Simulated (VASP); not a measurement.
VASP runs on MoSi2 (atoms displaced from the space group 139 structure) share one base input (PBEsol GGA, plane waves, VASP's PBE PAW potentials (set 64)) and change the settings named in each case.

### INCAR
```
! general
SYSTEM =MoSi2
PREC   =Accurate
ENCUT  =300   ! plane-wave cut-off (eV)
LREAL  =F
LASPH  =T   ! aspherical one-centre terms

! electronic loop
EDIFF  =1E-6   ! SCF stop (eV)
NELM   =100   ! most electronic steps
ALGO   =Normal   ! blocked Davidson
LMAXMIX=4

! smearing
ISMEAR =0
SIGMA  =0.272   ! width (eV)

! functional
GGA    =PS

! ions
ISIF   =2

! output
LWAVE  =F
LCHARG =F
```

File POSCAR:
```
MoSi2
1
   -1.6050000000     1.6050000000     3.9250000000
    1.6050000000    -1.6050000000     3.9250000000
    1.6050000000     1.6050000000    -3.9250000000
Si Mo
2 1
Direct
  0.6400860000   0.6504380000  -0.0457580000
  0.3547640000   0.3391420000   0.0111310000
  0.0051490000   0.0104200000   0.0346270000
```

### KPOINTS
```
Regular mesh
0
gamma
  8 8 10
0.5 0.5 0.5
```

POTCAR, in this order: Si Mo_sv (PBE.64 set). Program: vasp_std.

```json
[
 {"change": "base run", "E(σ→0) (eV/atom)": "-8.2933", "pressure (GPa)": "-0.46", "largest force (eV/Å)": "1.595", "−TS (eV)": "-0.0108"},
 {"change": "EDIFF = 1E-09, ENCUT = 420, KPOINTS 11×11×14 Γ-centred mesh shifted by (0.5, 0.5, 0.5)", "E(σ→0) (eV/atom)": "-8.2968", "pressure (GPa)": "___", "largest force (eV/Å)": "___", "−TS (eV)": "___"},
 {"change": "ENCUT = 180, ISMEAR = 1, SIGMA = 0.2, KPOINTS 6×6×6 Γ-centred mesh shifted by (0.5, 0.5, 0.5)", "E(σ→0) (eV/atom)": "-8.0729", "pressure (GPa)": "-66.58", "largest force (eV/Å)": "1.431", "−TS (eV)": "0.0004"},
 {"change": "ENCUT = 180, KPOINTS 3×3×3 Γ-centred mesh shifted by (0.5, 0.5, 0.5)", "E(σ→0) (eV/atom)": "-8.0714", "pressure (GPa)": "-63.82", "largest force (eV/Å)": "1.512", "−TS (eV)": "-0.0147"},
 {"change": "ENCUT = 210, KPOINTS 4×4×4 Γ-centred mesh shifted by (0.5, 0.5, 0.5)", "E(σ→0) (eV/atom)": "-8.2090", "pressure (GPa)": "-19.42", "largest force (eV/Å)": "1.521", "−TS (eV)": "-0.0285"},
 {"change": "ENCUT = 180, GGA removed, KPOINTS 1×1×1 Γ-centred mesh shifted by (0.5, 0.5, 0.5), POTCAR Si Mo_sv (LDA.64 set)", "E(σ→0) (eV/atom)": "-5.3065", "pressure (GPa)": "-6.46", "largest force (eV/Å)": "7.290", "−TS (eV)": "-0.3674"}
]
```

Question: Complete the blanks.

Answer: 
- EDIFF = 1E-09, ENCUT = 420, KPOINTS 11×11×14 Γ-centred mesh shifted by (0.5, 0.5, 0.5), pressure (GPa): -0.39
- EDIFF = 1E-09, ENCUT = 420, KPOINTS 11×11×14 Γ-centred mesh shifted by (0.5, 0.5, 0.5), largest force (eV/Å): 1.591
- EDIFF = 1E-09, ENCUT = 420, KPOINTS 11×11×14 Γ-centred mesh shifted by (0.5, 0.5, 0.5), −TS (eV): -0.0103

Energies of different potentials or functionals have different zeros.  The large negative pressures of the PBEsol runs at 180 and 210 eV are mostly Pulay error from the low cut-off, not a real tension of the crystal. The LDA run has a 1×1×1 mesh, far too coarse for a metal, so its pressure, force and −TS don't show the effect of the functional.

Left out are runs that ran out of time, are held back, or changed the cell or the kind of run, fixed moments of cells without a moment, rows past the twelfth, gaps on odd meshes, pressures of charged cells and columns that move by less than the noise.

The structure is a typed MoSi2 crystal. The cell was not relaxed at this level, its atoms were moved at random.
